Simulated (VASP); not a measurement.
Wanted: the native input for a VASP 6.6.1 run.

- Task: single point
- Functional: RPBE
- Potentials or basis: VASP PAW PBE potentials, release 64 (F, S)
- Cutoff: 400 eV
- k mesh: 1 × 1 × 1
- Occupations: gaussian, width 0.01 eV
- Spin: no spin polarisation
- Further INCAR settings: ALGO = Fast; EDIFF = 1e-06; ISYM = 0

The structure of F6S lies in POSCAR:

```
SF6                                     
1.0
   13.2304057761      0.0000000000      0.0000000000
    0.0000000000     13.7304057761      0.0000000000
    0.0000000000      0.0000000000     14.2304057761
  F               S             
     6     1
Selective dynamics
Direct
     0.5986917385000012    0.5417875059999986    0.4478841147000026   F   F   F
     0.5397732825428411    0.5493559446158053    0.5962780609213105   T   T   T
     0.4009725837902809    0.4653644333671352    0.5523045154421894   T   T   T
     0.5562149079940387    0.4038475087814920    0.5240383830197857   T   T   T
     0.4437569485645039    0.6034261446611194    0.4759756138691848   T   T   T
     0.4601967753697935    0.4579146206560613    0.4037369177452704   T   T   T
     0.4998829196575863    0.5035959788536999    0.5000624241676332   T   T   T
```

The input as run:

INCAR

```
SYSTEM = SF6
ALGO = Fast
EDIFF = 1E-6
ENCUT = 400
GGA = RP
ISIF = 2
ISMEAR = 0
ISYM = 0
LASPH = .TRUE.
LCHARG = .FALSE.
LREAL = .FALSE.
LWAVE = .FALSE.
NELM = 100
PREC = Accurate
SIGMA = 0.01
```

KPOINTS

```
k-points
0
G
  1 1 1
  0 0 0
```

Potentials or basis: VASP PAW PBE potentials, release 64 (F, S).

Run with:

```bash
$ cat potpaw_PBE.64/F/POTCAR potpaw_PBE.64/S/POTCAR > POTCAR
$ mpirun -np 4 vasp_gam > vasp.out
```

It gave:

| Quantity | Value |
| --- | --- |
| Largest force | 0.417 eV/Å |
| Gap between the frontier levels | 6.62 eV |

Caveat: the PAW data sets were made with another functional, which shifts forces and pressure a little.

Run time: 46 s on 4 MPI ranks on Intel(R) Xeon(R) Platinum 8259CL CPU @ 2.50GHz (Skylake/Cascade Lake), with other jobs on the host, peak memory 0.5 GiB a rank.
